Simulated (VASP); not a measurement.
## Driving VASP from ASE on SbPd

Do ASE scripts that read SbPd from different structure formats give one answer, and do several routes find one equilibrium volume? All runs use PBEsol. Left out of this account: 1 further run (self-consistent run: a reference on another mesh). The start is a cell from a database of measured crystal structures.

Calculated with VASP 6.6.1; PBEsol; plane waves and PAW (Sb, Pd).

## (1) Set-up

It takes space group P6_3/mmc (No. 194, hexagonal). Conventional cell: a = 4.075 Å, b = 4.075 Å, c = 5.591 Å, α = 90.00°, β = 90.00°, γ = 120.00°. Nearest to Sb lie 6 Pd at 2.74 Å. Nearest to Pd lie 6 Sb at 2.74 Å and 2 Pd at 2.80 Å. Farther neighbours are not listed.

## (2) Self-consistent run (PBEsol, through ASE)

A single point through ASE, with the structure read from an extended xyz file.

run.py

```python
import numpy as np
from ase.calculators.vasp import Vasp
from ase.io import read
from ase.dft.bandgap import bandgap

atoms = read('SbPd.xyz')

calc = Vasp(
    xc='pbesol',
    pp='PBE',
    prec='Accurate',
    encut=400,
    ediff=1e-06,
    nelm=100,
    ismear=-1,
    sigma=0.05,
    lreal=False,
    algo='Normal',
    nbands=21,
    lasph=True,
    lorbit=11,
    lwave=False,
    lcharg=False,
    kpar=4,
    isif=2,
    pp_version='64',
    setups={'Sb': '', 'Pd': ''},
    kpts=(9, 9, 6),
    gamma=True,
    txt='vasp.out',
)
atoms.calc = calc

print("energy (eV):", round(atoms.get_potential_energy(), 6))
print("Fermi level (eV):", round(calc.get_fermi_level(), 4))
print("forces (eV/A):")
print(np.round(atoms.get_forces(), 4))
print("stress (GPa, Voigt, tension positive):", np.round(atoms.get_stress() * 160.21766, 3))
gap, p1, p2 = bandgap(calc, direct=False)
print("gap on the mesh (eV):", round(gap, 4))
```

SbPd.xyz

```xyz
4
Lattice="4.0753000000 0.0000000000 0.0000000000 -2.0376500000 3.5293133280 0.0000000000 0.0000000000 0.0000000000 5.5910000000" Properties=species:S:1:pos:R:3 pbc="T T T"
Sb    -0.0000000002      2.3528755521      1.3977500000
Sb     2.0376500002      1.1764377759      4.1932500000
Pd     0.0000000000      0.0000000000      0.0000000000
Pd     0.0000000000      0.0000000000      2.7955000000
```

PAW data sets: Sb and Pd (PBE family, release 64).

Launch:

```bash
> export ASE_VASP_COMMAND="mpirun -np 4 vasp_std"
> python run.py
```

The program printed:

```text
energy (eV): -22.901329
Fermi level (eV): 9.4644
forces (eV/A):
[[ 0.  0.  0.]
 [-0. -0.  0.]
 [-0. -0.  0.]
 [-0. -0.  0.]]
stress (GPa, Voigt, tension positive): [-0.252 -0.252  0.405 -0.    -0.    -0.   ]
gap on the mesh (eV): 0.0
```

The job ended after 22 s (4 MPI ranks of Intel Xeon Platinum 8488C (Sapphire Rapids), shared host; peak memory 0.78 GiB; 76 s of CPU time).

The logs omit lines about the potential files and the build; timing stands in the text.

The INCAR that ASE wrote:

```
ENCUT = 400.000000
SIGMA = 0.050000
EDIFF = 1.00e-06
ALGO = Normal
GGA = PS
PREC = Accurate
ISIF = 2
ISMEAR = -1
KPAR = 4
LORBIT = 11
NBANDS = 21
NELM = 100
LASPH = .TRUE.
LCHARG = .FALSE.
LWAVE = .FALSE.
LREAL = .FALSE.
```

ASE turned this into the KPOINTS:

```
KPOINTS created by Atomic Simulation Environment
0
Gamma
9 9 6
0 0 0
```

vasp.out:

```text
[banner, memory and clock lines left out]
running    4 mpi-ranks, on    1 nodes
 distrk:  each k-point on    1 cores,    4 groups
 distr:  one band on    1 cores,    1 groups

 POSCAR found type information on POSCAR SbPd
 POSCAR found :  2 types and       4 ions
|                                                                             |
|               ----> ADVICE to this user running VASP <----                  |
|                                                                             |
|     You enforced a specific xc type in the INCAR file but a different       |
|     [... a line on the potential file left out ...]
|     I HOPE YOU KNOW WHAT YOU ARE DOING!                                     |
|                                                                             |

 LDA part: xc-table for (Slater+PW92), standard interpolation
 POSCAR, INCAR and KPOINTS ok, starting setup
 FFT: planning ... GRIDC
 FFT: planning ... GRID_SOFT
 FFT: planning ... GRID
 WAVECAR not read
 entering main loop
       N       E                     dE             d eps       ncg     rms          rms(c)
DAV:   1     0.146410436219E+03    0.14641E+03   -0.10846E+04  2024   0.100E+03
DAV:   2    -0.172814939959E+02   -0.16369E+03   -0.15521E+03  2285   0.233E+02
DAV:   3    -0.233092987151E+02   -0.60278E+01   -0.58883E+01  2332   0.476E+01
DAV:   4    -0.233885147732E+02   -0.79216E-01   -0.79165E-01  2236   0.578E+00
DAV:   5    -0.233900341784E+02   -0.15194E-02   -0.15193E-02  2420   0.864E-01    0.104E+01
DAV:   6    -0.230469622887E+02    0.34307E+00   -0.17460E+00  2166   0.124E+01    0.496E+00
DAV:   7    -0.229444960534E+02    0.10247E+00   -0.34379E-01  2111   0.586E+00    0.321E+00
DAV:   8    -0.229104023403E+02    0.34094E-01   -0.10995E-01  2216   0.266E+00    0.280E-01
DAV:   9    -0.229096988648E+02    0.70348E-03   -0.27748E-03  2221   0.365E-01    0.212E-01
DAV:  10    -0.229094718995E+02    0.22697E-03   -0.10071E-03  2176   0.205E-01    0.287E-02
DAV:  11    -0.229094621785E+02    0.97209E-05   -0.76313E-05  2382   0.783E-02    0.178E-02
DAV:  12    -0.229094635841E+02   -0.14055E-05   -0.56505E-06  2171   0.176E-02    0.108E-02
DAV:  13    -0.229094626938E+02    0.89030E-06   -0.49996E-07  1313   0.491E-03
   1 F= -.22909463E+02 E0= -.22901329E+02  d E =-.162672E-01
```

Parts of OUTCAR (step 2):

```text
ion  position               nearest neighbor table
   1  0.333  0.667  0.250-   3 2.74   4 2.74   3 2.74   4 2.74   3 2.74   4 2.74   2 3.65   2 3.65
                             2 3.65   2 3.65   2 3.65   2 3.65
   2  0.667  0.333  0.750-   3 2.74   4 2.74   3 2.74   4 2.74   3 2.74   4 2.74   1 3.65   1 3.65
                             1 3.65   1 3.65   1 3.65   1 3.65
   3  0.000  0.000  0.000-   1 2.74   2 2.74   1 2.74   2 2.74   2 2.74   1 2.74   4 2.80   4 2.80

  LATTYP: Found a hexagonal cell.
 ALAT       =     4.0753000000
 C/A-ratio  =     1.3719235394

 Subroutine GETGRP returns: Found 24 space group operations
 (whereof 12 operations were pure point group operations)

The static configuration has the point symmetry D_3d.
 The point group associated with its full space group is D_6h.

 Found     48 irreducible k-points:

   k-points           NKPTS =     48   k-points in BZ     NKDIM =     48   number of bands    NBANDS=     21

   dimension x,y,z NGX =    28 NGY =   28 NGZ =   36
   dimension x,y,z NGXF=    56 NGYF=   56 NGZF=   72

   ENCUT  =  400.0 eV  29.40 Ry    5.42 a.u.   6.65  6.65  9.12*2*pi/ulx,y,z

   NELECT =      30.0000    total number of electrons

 k-points in reciprocal lattice and weights: KPOINTS created by Atomic Simulation Env
   0.00000000  0.00000000  0.00000000       0.002
   0.11111111  0.00000000  0.00000000       0.012
   0.22222222  0.00000000  0.00000000       0.012
   0.33333333 -0.00000000  0.00000000       0.012
   0.44444444  0.00000000  0.00000000       0.012
   0.11111111  0.11111111  0.00000000       0.012
   0.22222222  0.11111111  0.00000000       0.025
   0.33333333  0.11111111  0.00000000       0.025
   0.44444444  0.11111111  0.00000000       0.012
[...]
0.33333333  0.22222222  0.50000000       0.025
   0.33333333  0.33333333  0.50000000       0.004

 average (electrostatic) potential at core
       1 -83.3110       2 -83.3110       3 -71.4448       4 -71.4448

 E-fermi :   9.4644

 k-point     1 :       0.0000    0.0000    0.0000
  band No.  band energies     occupation
    ...
      9       6.0731      2.00000
     10       6.0731      2.00000
     11       7.1129      2.00000
     12       7.1129      2.00000
     13       9.3803      1.68612
     14      10.0634      0.00001
     15      10.0634      0.00001
     16      12.1455      0.00000
     17      12.5681      0.00000
     18      12.6751      0.00000
    ...

 k-point     2 :       0.1111    0.0000    0.0000
  band No.  band energies     occupation
    ...
     10       6.1166      2.00000
     11       7.0922      2.00000
     12       7.1140      2.00000
     13       9.1740      1.99400
     14       9.3125      1.90854
     15       9.7361      0.00868
     16      11.5733      0.00000
     17      12.2184      0.00000
     18      12.7094      0.00000
     19      13.7273      0.00000
    ...

 k-point     3 :       0.2222    0.0000    0.0000
  band No.  band energies     occupation
    ...
     11       7.0475      2.00000
     12       7.1184      2.00000
     13       7.8030      2.00000
     14       8.9506      1.99993
     15       9.0687      1.99927
     16      10.5957      0.00000
     17      12.1029      0.00000
     18      12.9358      0.00000
     19      13.8475      0.00000
     20      15.7029      0.00000
    ...

  Total        0.1264305      0.1264305     -0.2031988     -0.0000000      0.0000000      0.0000000
  in kB        2.5189707      2.5189707     -4.0484832     -0.0000000      0.0000000      0.0000000
  external PRESSURE =       0.3298194 kB  Pullay stress =       0.0000000 kB

  energy-cutoff  :      400.00
  volume of cell :       80.42
      direct lattice vectors                 reciprocal lattice vectors
     4.075300000  0.000000000  0.000000000     0.245380708  0.141670618  0.000000000
    -2.037650000  3.529313328  0.000000000     0.000000000  0.283341236  0.000000000
     0.000000000  0.000000000  5.591000000     0.000000000  0.000000000  0.178858880

 POSITION                                       TOTAL-FORCE (eV/Angst)
 -----------------------------------------------------------------------------------
     -0.00000      2.35288      1.39775         0.000000      0.000000      0.000000
      2.03765      1.17644      4.19325        -0.000000     -0.000000      0.000000
      0.00000      0.00000      0.00000        -0.000000     -0.000000      0.000000
      0.00000      0.00000      2.79550        -0.000000     -0.000000      0.000000
 -----------------------------------------------------------------------------------
    total drift:                               -0.000000      0.000000      0.000000

  FREE ENERGIE OF THE ION-ELECTRON SYSTEM (eV)
  ---------------------------------------------------
  free  energy   TOTEN  =       -22.9094626938 eV

  energy  without entropy=      -22.8931954803  energy(sigma->0) =      -22.90132909

 total charge
# of ion       s       p       d       tot
------------------------------------------
    1        1.154   1.168   0.062   2.385
    2        1.154   1.168   0.062   2.385
    3        0.479   0.529   8.609   9.617
    4        0.479   0.529   8.609   9.617
--------------------------------------------------
tot          3.267   3.394  17.343  24.003

[... 3 further parts left out ...]
```

The PAW data sets were made with PBE, which is usual practice but a small mismatch for other functionals.

This step gave:

- electronic steps: 13
- electrons: 30
- bands: 21
- irreducible k points: 48
- symmetry operations: 24
- free energy (TOTEN): -22.91 eV
- energy at zero smearing: -22.90 eV
- Fermi energy: 9.464 eV
- pressure: 0.03298 GPa
- metallic: yes

The pressure is 0.03 GPa and the largest force 0.000 eV/Å.

## (3) A single point (PBEsol, through ASE)

The single point through ASE, with the structure read from a CIF with its space group. The mesh changes to 8×8×5, so this is no clean test of the format.

run.py: that of step 2 with these lines changed.

```diff
@@ -5,3 +5,3 @@
 
-atoms = read('SbPd.xyz')
+atoms = read('SbPd.cif')
 
@@ -27,3 +27,3 @@
     setups={'Sb': '', 'Pd': ''},
-    kpts=(9, 9, 6),
+    kpts=(8, 8, 5),
     gamma=True,
```

SbPd.cif

```cif
data_SbPd
_cell_length_a 4.07530000
_cell_length_b 4.07530000
_cell_length_c 5.59100000
_cell_angle_alpha 90.00000000
_cell_angle_beta 90.00000000
_cell_angle_gamma 120.00000000
_space_group_name_H-M_alt 'P6_3/mmc'
_space_group_name_Hall '-P 6c 2c'
_space_group_IT_number 194
loop_
_space_group_symop_operation_xyz
'x,y,z'
'-x,-y,-z'
'x-y,x,z+1/2'
'-x+y,-x,-z+1/2'
'-y,x-y,z'
'y,-x+y,-z'
'-x,-y,z+1/2'
'x,y,-z+1/2'
'-x+y,-x,z'
'x-y,x,-z'
'y,-x+y,z+1/2'
'-y,x-y,-z+1/2'
'-y,-x,-z+1/2'
'y,x,z+1/2'
'-x,-x+y,-z'
'x,x-y,z'
'-x+y,y,-z+1/2'
'x-y,-y,z+1/2'
'y,x,-z'
'-y,-x,z'
'x,x-y,-z+1/2'
'-x,-x+y,z+1/2'
'x-y,-y,-z'
'-x+y,y,z'
loop_
_atom_site_label
_atom_site_type_symbol
_atom_site_symmetry_multiplicity
_atom_site_Wyckoff_symbol
_atom_site_fract_x
_atom_site_fract_y
_atom_site_fract_z
_atom_site_occupancy
Sb1 Sb 2 c 0.3333333333 0.6666666667 0.2500000000 1
Pd1 Pd 2 a 0.0000000000 0.0000000000 0.0000000000 1
```

The program printed:

```text
energy (eV): -22.881021
Fermi level (eV): 9.497
forces (eV/A):
[[-0.  0.  0.]
 [ 0. -0.  0.]
 [ 0.  0.  0.]
 [ 0.  0.  0.]]
stress (GPa, Voigt, tension positive): [-0.493 -0.493  0.416 -0.    -0.     0.   ]
gap on the mesh (eV): 0.0
```

Elapsed: 16 s, on 4 MPI ranks; peak memory 0.71 GiB.

The INCAR that ASE wrote:

```
ENCUT = 400.000000
SIGMA = 0.050000
EDIFF = 1.00e-06
ALGO = Normal
GGA = PS
PREC = Accurate
ISIF = 2
ISMEAR = -1
KPAR = 4
LORBIT = 11
NBANDS = 21
NELM = 100
LASPH = .TRUE.
LCHARG = .FALSE.
LWAVE = .FALSE.
LREAL = .FALSE.
```

ASE turned this into the KPOINTS:

```
KPOINTS created by Atomic Simulation Environment
0
Gamma
8 8 5
0 0 0
```

VASP's own log, vasp.out:

```text
[banner, memory and clock lines left out]
running    4 mpi-ranks, on    1 nodes
 distrk:  each k-point on    1 cores,    4 groups
 distr:  one band on    1 cores,    1 groups

 POSCAR found type information on POSCAR SbPd
 POSCAR found :  2 types and       4 ions
 [... a notice as in an earlier step ...]

 LDA part: xc-table for (Slater+PW92), standard interpolation
 POSCAR, INCAR and KPOINTS ok, starting setup
 FFT: planning ... GRIDC
 FFT: planning ... GRID_SOFT
 FFT: planning ... GRID
 WAVECAR not read
 entering main loop
       N       E                     dE             d eps       ncg     rms          rms(c)
DAV:   1     0.143689020477E+03    0.14369E+03   -0.10772E+04  1284   0.101E+03
DAV:   2    -0.175653789483E+02   -0.16125E+03   -0.15275E+03  1428   0.231E+02
DAV:   3    -0.232933867658E+02   -0.57280E+01   -0.56103E+01  1474   0.470E+01
DAV:   4    -0.233642170538E+02   -0.70830E-01   -0.70793E-01  1385   0.566E+00
DAV:   5    -0.233656411557E+02   -0.14241E-02   -0.14241E-02  1539   0.848E-01    0.104E+01
DAV:   6    -0.230316507323E+02    0.33399E+00   -0.17456E+00  1340   0.123E+01    0.502E+00
DAV:   7    -0.229266444573E+02    0.10501E+00   -0.35286E-01  1310   0.598E+00    0.326E+00
DAV:   8    -0.228922111691E+02    0.34433E-01   -0.11173E-01  1430   0.267E+00    0.288E-01
DAV:   9    -0.228913956981E+02    0.81547E-03   -0.29005E-03  1415   0.379E-01    0.220E-01
DAV:  10    -0.228911463973E+02    0.24930E-03   -0.10518E-03  1410   0.208E-01    0.302E-02
DAV:  11    -0.228911343577E+02    0.12040E-04   -0.89442E-05  1453   0.853E-02    0.190E-02
DAV:  12    -0.228911357215E+02   -0.13638E-05   -0.65996E-06  1410   0.195E-02    0.116E-02
DAV:  13    -0.228911348043E+02    0.91716E-06   -0.57183E-07   825   0.530E-03
   1 F= -.22891135E+02 E0= -.22881021E+02  d E =-.202274E-01
```

OUTCAR, selected parts (step 3):

```text
 Found     30 irreducible k-points:

   k-points           NKPTS =     30   k-points in BZ     NKDIM =     30   number of bands    NBANDS=     21

   NELECT =      30.0000    total number of electrons

 E-fermi :   9.4970

 k-point     1 :       0.0000    0.0000    0.0000
  band No.  band energies     occupation
    ...
      9       6.0816      2.00000
     10       6.0816      2.00000
     11       7.1267      2.00000
     12       7.1267      2.00000
     13       9.3917      1.78291
     14      10.0639      0.00002
     15      10.0639      0.00002
     16      12.1363      0.00000
     17      12.5657      0.00000
     18      12.6791      0.00000
    ...

 k-point     2 :       0.1250    0.0000    0.0000
  band No.  band energies     occupation
    ...
     10       6.1364      2.00000
     11       7.1011      2.00000
     12       7.1282      2.00000
     13       8.9962      1.99991
     14       9.3046      1.95825
     15       9.6568      0.07866
     16      11.4582      0.00000
     17      12.2192      0.00000
     18      12.7291      0.00000
     19      13.7975      0.00000
    ...

  Total        0.2473471      0.2473471     -0.2088388     -0.0000000      0.0000000      0.0000000
  in kB        4.9280848      4.9280848     -4.1608532     -0.0000000      0.0000000      0.0000000
  external PRESSURE =       1.8984388 kB  Pullay stress =       0.0000000 kB

 POSITION                                       TOTAL-FORCE (eV/Angst)
 -----------------------------------------------------------------------------------
     -0.00000      2.35288      1.39775        -0.000000      0.000000      0.000000
      2.03765      1.17644      4.19325         0.000000     -0.000000      0.000000
      0.00000      0.00000      0.00000         0.000000      0.000000      0.000000
      0.00000      0.00000      2.79550         0.000000      0.000000      0.000000
 -----------------------------------------------------------------------------------
    total drift:                                0.000000     -0.000000      0.000000

  FREE ENERGIE OF THE ION-ELECTRON SYSTEM (eV)
  ---------------------------------------------------
  free  energy   TOTEN  =       -22.8911348043 eV

  energy  without entropy=      -22.8709073729  energy(sigma->0) =      -22.88102109

 total charge
# of ion       s       p       d       tot
------------------------------------------
    1        1.156   1.165   0.063   2.384
    2        1.156   1.165   0.063   2.384
    3        0.477   0.529   8.613   9.619
    4        0.477   0.529   8.613   9.619
--------------------------------------------------
tot          3.267   3.388  17.351  24.006

[... 7 parts as in an earlier step ...]

[... 6 further parts left out ...]
```

The k-mesh is coarse for a metal.

This step gave:

```
irreducible k points    : 30
free energy (TOTEN)     : -22.89 eV
energy at zero smearing : -22.88 eV
Fermi energy            : 9.497 eV
pressure                : 0.1898 GPa
```

The energy lies +5.08 meV an atom from the first script, on another mesh.

(Continued in part 2 of 3.)

[Lines on the potential files, build, host, timing and source positions are cut from VASP's logs without a mark.]

[Logs are printed without paths, hosts, clocks, repeated set-up lines and the standing remarks that a program may print on its own settings, such as how far it seeks lower states.]

[Hosts, paths, dates, database ids (printed as entryN), source tags and the programs' standing remarks are cut or masked in the printed files.]

[A measured line is paired with the nearest computed mode of its activity, which favours agreement.]

[In band tables of VASP the shares of atoms and orbitals are scaled to a sum of 1 inside the atoms' spheres.]
